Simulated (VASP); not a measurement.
Here is the system:

```
CELL_PARAMETERS angstrom
      0.00000     3.59309     3.59309
      3.59309     0.00000     3.59309
      3.59309     3.59309     0.00000
ATOMIC_POSITIONS crystal
  K  0.00000 0.00000 0.00000
  I  0.50000 0.50000 0.50000
```

Calculation: PBE GGA, VASP's PBE PAW potentials (set 64) (plane waves; VASP). Numerical set-up: 480 eV cut-off, 6×6×6 Γ-centred mesh, Gaussian smearing of 0.050 eV, potentials K_sv I.

Stress in GPa, positive for a compressed cell; the cube axes lie along x, y and z, and the ions stay on their sites.

| strain | σxx | σyy | σzz |
|---|---|---|---|
| none | 0.00 | 0.00 | 0.00 |
| εyy = +1.5 % | -0.05 | -0.32 | -0.05 |
| εxx = +0.5 %, εyy = +0.5 %, εzz = +0.5 % | -0.15 | -0.15 | -0.15 |
| εxx = -2.0 %, εyy = -2.0 %, εzz = -2.0 % | 0.75 | 0.75 | 0.75 |

Problem. Fit C11 and C12 to these rows, and predict the stress for εzz = +4.0 %.

Solution. Least squares on Δσ_i = −C11 ε_i − C12 (ε_j + ε_k) over all components shown gives C11 = 24 GPa and C12 = 6 GPa, and so σxx, σyy, σzz = -0.25, -0.25, -0.97 GPa. The run gave -0.14, -0.14, -0.72 GPa; the difference holds the non-linear terms and numerical noise.

Left out are shears, moved atoms, failed runs and, from the fit, strains over 2.5 %.

The compound is KI in the rock salt structure.
